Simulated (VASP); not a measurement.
Data:

```xyz
5
Lattice="4.1922 0.0000 0.0000 -2.0961 3.6305 0.0000 0.0000 0.0000 24.5465" Properties=species:S:1:pos:R:3 pbc="T T T"
Bi     0.0000     2.4204    10.2005
Bi     0.0000     0.0000    14.3460
Se     0.0000     0.0000     8.5565
Se     2.0961     1.2102    12.2732
Se     0.0000     2.4204    15.9900
```

Computed with PBE GGA, VASP's PBE PAW potentials (set 64) (plane waves; VASP). Settings: PREC = Normal, EDIFF = 1E-5, 400 eV cut-off, 12×12×1 Γ-centred mesh, Gaussian smearing of 0.050 eV, potentials Bi_d Se.

Question: The ions and cell shape at fixed volume are relaxed. What does this cell relax into?

Answer: 
```xyz
5
Lattice="4.1897 0.0000 0.0000 -2.0948 3.6283 0.0000 0.0000 0.0000 24.5760" Properties=species:S:1:pos:R:3 pbc="T T T"
Bi     0.0000     2.4189    10.3396
Bi     0.0000     0.0000    14.2364
Se     0.0000     0.0000     8.7794
Se     2.0948     1.2094    12.2880
Se     0.0000     2.4189    15.7966
```

Question: How much energy does the relaxation gain?

Answer: The energy (σ→0) changes by -22.5 meV/atom, in 9 ionic steps.

The cell is a sheet with vacuum, built from Bi2Se3 (tetradymite).
